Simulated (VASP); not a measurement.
Calculation: PBEsol GGA, VASP's PBE PAW potentials (set 64) (plane waves; VASP 6.6.1).

Input for VASP

KPOINTS:
```
Automatic mesh
0
G
9 9 9
```

### POSCAR
```
InSb
6.5184010
  0.0000000000   0.4999999977   0.4999999977
  0.4999999977   0.0000000000   0.4999999977
  0.4999999977   0.4999999977   0.0000000000
In Sb
1 1
Cart
  0.9999999954   0.9999999954   0.9999999954
  0.2499999989   0.2499999989   0.2499999989
```

**INCAR**
```
# general
SYSTEM  = InSb
PREC    = Accurate
ENCUT   = 530
LREAL   = F
LASPH   = T

# electronic loop
EDIFF   = 1E-7
NELM    = 100
ALGO    = Normal
LMAXMIX = 4

# smearing
ISMEAR  = 1
SIGMA   = 0.1

# functional
GGA     = PS

# ions
IBRION  = 6
NSW     = 1
ISIF    = 3
POTIM   = 0.015
NFREE   = 2

# output
LWAVE   = F
LCHARG  = F
```

POTCAR, in this order: In_d Sb (PBE.64 set). Program: vasp_std.

The resulting files:

OUTCAR:
```
 ion  position               nearest neighbor table
   1  0.000  0.000  0.000-   2 2.82   2 2.82   2 2.82   2 2.82
   2  0.250  0.250  0.250-   1 2.82   1 2.82   1 2.82   1 2.82
  LATTYP: Found a face centered cubic cell.
 ALAT       =     6.5184009702
 Subroutine PRICEL returns:
 Original cell was already a primitive cell.
 Subroutine GETGRP returns: Found 24 space group operations
The static configuration has the point symmetry T_d .
The dynamic configuration has the point symmetry T_d .
 Subroutine INISYM returns: Found 24 space group operations
 Subroutine IBZKPT returns following result:
 Found     35 irreducible k-points:

 Following reciprocal coordinates:
            Coordinates               Weight
  0.000000  0.000000  0.000000      1.000000
  0.111111  0.000000  0.000000      8.000000
  0.222222  0.000000  0.000000      8.000000
  0.333333  0.000000  0.000000      8.000000
  0.444444  0.000000  0.000000      8.000000
  0.111111  0.111111  0.000000      6.000000
  0.222222  0.111111  0.000000     24.000000
  0.333333  0.111111  0.000000     24.000000
  0.444444  0.111111  0.000000     24.000000
...
```

File OUTCAR:
```


   1 f  =    5.180850 THz    32.552239 2PiTHz  172.814543 cm-1    21.426263 meV

   2 f  =    5.180850 THz    32.552239 2PiTHz  172.814543 cm-1    21.426263 meV

   3 f  =    5.180850 THz    32.552239 2PiTHz  172.814543 cm-1    21.426263 meV

   4 f/i=    0.002556 THz     0.016058 2PiTHz    0.085249 cm-1     0.010570 meV

   5 f/i=    0.002556 THz     0.016058 2PiTHz    0.085249 cm-1     0.010570 meV

   6 f/i=    0.002556 THz     0.016058 2PiTHz    0.085249 cm-1     0.010570 meV

 ELASTIC MODULI CONTR FROM IONIC RELAXATION (kBar)
 Direction    XX          YY          ZZ          XY          YZ          ZX
 --------------------------------------------------------------------------------
 XX          -0.0000      0.0000      0.0000      0.0000     -0.0000      0.0000
 YY           0.0000     -0.0000      0.0000      0.0000      0.0000     -0.0000
 ZZ           0.0000      0.0000     -0.0000     -0.0000      0.0000      0.0000
 XY           0.0000      0.0000     -0.0000   -189.4633      0.0000      0.0000
 YZ          -0.0000      0.0000      0.0000      0.0000   -189.4633      0.0000
 ZX           0.0000     -0.0000      0.0000      0.0000      0.0000   -189.4633
 --------------------------------------------------------------------------------

 TOTAL ELASTIC MODULI (kBar)
 Direction    XX          YY          ZZ          XY          YZ          ZX
 --------------------------------------------------------------------------------
 XX         612.4983    340.1359    340.1359     -0.0000     -0.0000     -0.0000
 YY         340.1359    612.4983    340.1359     -0.0000      0.0000     -0.0000
 ZZ         340.1359    340.1359    612.4983     -0.0000      0.0000     -0.0000
 XY          -0.0000     -0.0000     -0.0000    268.3246      0.0000      0.0000
 YZ          -0.0000      0.0000      0.0000      0.0000    268.3246      0.0000
 ZX          -0.0000     -0.0000     -0.0000      0.0000      0.0000    268.3246
 --------------------------------------------------------------------------------
```
(Selected blocks of OUTCAR.)


The compound is InSb in the zinc blende structure. It was relaxed first.
